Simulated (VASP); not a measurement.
```yaml
crystal:
  lattice:
    - [0.00000, 1.74144, 1.71021]
    - [1.74134, 0.00000, 1.71021]
    - [1.74134, 1.74144, 0.00000]
  atoms:
    - { symbol: Ni, position: [0.00000, 0.00000, 0.00000], spin: 0.8 }
```

The base run (VASP): PBE GGA, plane waves, VASP's PBE PAW potentials (set 64). Run with 400 eV cut-off, 16×16×16 Γ-centred mesh, first-order Methfessel-Paxton smearing of 0.10 eV, potentials Ni.

One setting is varied; ΔE counts from the base run. The base run took about 40 core-seconds. Costs are core time on shared hosts, one run each; read them as rough ratios.

Pressures at a finite cut-off, here 400 eV, hold a Pulay part, which wasn't tested here.

```csv
setting,cost over the base run,electronic steps,ΔE (meV/atom),pressure (GPa)
PREC = Low,within a factor of 2,12,-0.8,9.73
PREC = Normal,within a factor of 2,12,0.0,9.71
LASPH = .FALSE.,within a factor of 2,12,2.8,9.68
base run,reference,12,0.0,9.71
PREC = Single,within a factor of 2,12,-0.2,9.73
ADDGRID = .TRUE.,within a factor of 2,12,0.0,9.71
LREAL = Auto,?,12,?,?
```

What belongs in the gaps?

- LREAL = Auto, cost over the base run: about 2 times
- LREAL = Auto, ΔE (meV/atom): -0.3
- LREAL = Auto, pressure (GPa): 9.75

Left out are runs that failed, have no time on record or changed the cell.

The compound is Ni in the fcc structure. The cell was not relaxed at this level, it is distorted from the ideal structure.
